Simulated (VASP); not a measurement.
Method: rev-vdW-DF2, VASP's PBE PAW potentials (set 64) (plane waves; VASP 6.6.1).

A VASP calculation is set up with these files.

### POSCAR
```
K
1
   -2.5989556910     2.5989556910     2.5989556910
    2.5989556910    -2.5989556910     2.5989556910
    2.5989556910     2.5989556910    -2.5989556910
K
1
Direct
  0.0000000000   0.0000000000   0.0000000000
```

INCAR:
```
# general
SYSTEM  =K
PREC    =Accurate
ENCUT   =520
LREAL   =.FALSE.
LASPH   =.TRUE.
ICHARG  =11

# electronic loop
EDIFF   =1E-7
NELM    =100
ALGO    =Normal

# smearing
ISMEAR  =0
SIGMA   =0.05

# functional
GGA     =MK
LUSE_VDW=.TRUE.
AGGAC   =0.0
PARAM1  =0.1234568
PARAM2  =0.7114
ZAB_VDW =-1.8867

# output
LWAVE   =.FALSE.
LCHARG  =.FALSE.
LORBIT  =11
```

**KPOINTS**
```
k-points along high-symmetry lines
15
Line-mode
Reciprocal
  0.000000   0.000000   0.000000 ! GAMMA
  0.500000  -0.500000   0.500000 ! H

  0.500000  -0.500000   0.500000 ! H
  0.000000  -0.000000   0.500000 ! N

  0.000000  -0.000000   0.500000 ! N
  0.000000   0.000000   0.000000 ! GAMMA

  0.000000   0.000000   0.000000 ! GAMMA
  0.250000   0.250000   0.250000 ! P

  0.250000   0.250000   0.250000 ! P
  0.500000  -0.500000   0.500000 ! H

  0.250000   0.250000   0.250000 ! P
  0.000000  -0.000000   0.500000 ! N
```

POTCAR, in this order: K_sv (PBE.64 set). Program: vasp_std. Read from the step before: CHGCAR.

The resulting files:

OSZICAR:
```
       N       E                     dE             d eps       ncg     rms          rms(c)
DAV:   1     0.482870917443E+02    0.48287E+02   -0.36667E+03  1440   0.856E+02
DAV:   2     0.223428542117E+01   -0.46053E+02   -0.45701E+02  1448   0.213E+02
DAV:   3     0.853677807763E+00   -0.13806E+01   -0.13715E+01  2312   0.339E+01
DAV:   4     0.818940069459E+00   -0.34738E-01   -0.34484E-01  2080   0.412E+00
DAV:   5     0.818294093839E+00   -0.64598E-03   -0.64593E-03  2384   0.346E-01
DAV:   6     0.818290052885E+00   -0.40410E-05   -0.40409E-05  2272   0.203E-02
DAV:   7     0.818290046725E+00   -0.61601E-08   -0.61708E-08  2528   0.113E-03
   1 F= 0.81829005E+00 E0= 0.81876413E+00  d E =-.948163E-03
```

**OUTCAR**
```
 val. band max:        0.4863445736   @ k =   0.0714   0.0714   0.4286

 cond. band min:       0.5020859882   @ k =   0.1071  -0.1071   0.5000



 k-point     1 :       0.0000    0.0000    0.0000
  band No.  band energies     occupation
      1     -32.1194      2.00000
      2     -15.6302      2.00000
      3     -15.6302      2.00000
      4     -15.6302      2.00000
      5      -2.2993      2.00000
      6       4.1985      0.00000
      7       4.1985      0.00000
      8       4.1985      0.00000

 k-point     2 :       0.0357   -0.0357    0.0357
  band No.  band energies     occupation
      1     -32.1193      2.00000
      2     -15.6316      2.00000
      3     -15.6309      2.00000
      4     -15.6309      2.00000
      5      -2.2661      2.00000
      6       4.1629      0.00000
      7       4.1629      0.00000
      8       4.2180      0.00000

 k-point     3 :       0.0714   -0.0714    0.0714
  band No.  band energies     occupation
      1     -32.1189      2.00000
      2     -15.6355      2.00000
      3     -15.6329      2.00000
      4     -15.6329      2.00000
      5      -2.1672      2.00000
      6       4.0670      0.00000
      7       4.0671      0.00000
      8       4.2760      0.00000

 k-point     4 :       0.1071   -0.1071    0.1071
  band No.  band energies     occupation
      1     -32.1183      2.00000
      2     -15.6416      2.00000
      3     -15.6362      2.00000
      4     -15.6362      2.00000
      5      -2.0041      2.00000
      6       3.9358      0.00000
      7       3.9362      0.00000
      8       4.3661      0.00000

 k-point     5 :       0.1429   -0.1429    0.1429
  band No.  band energies     occupation
      1     -32.1175      2.00000
      2     -15.6490      2.00000
      3     -15.6406      2.00000
      4     -15.6406      2.00000
      5      -1.7797      2.00000
      6       3.7950      0.00000
      7       3.7950      0.00000
      8       3.9466      0.00000
...
```

The density is held fixed in this step, so its total energy and stress have no physical meaning. K is a metal: the "val. band max" and "cond. band min" lines don't show a gap. They and the occupations come from filling the levels at the k-points of the path alone, which doesn't give the true Fermi level; that takes a regular mesh.

The compound is K in the bcc structure. It was relaxed first.
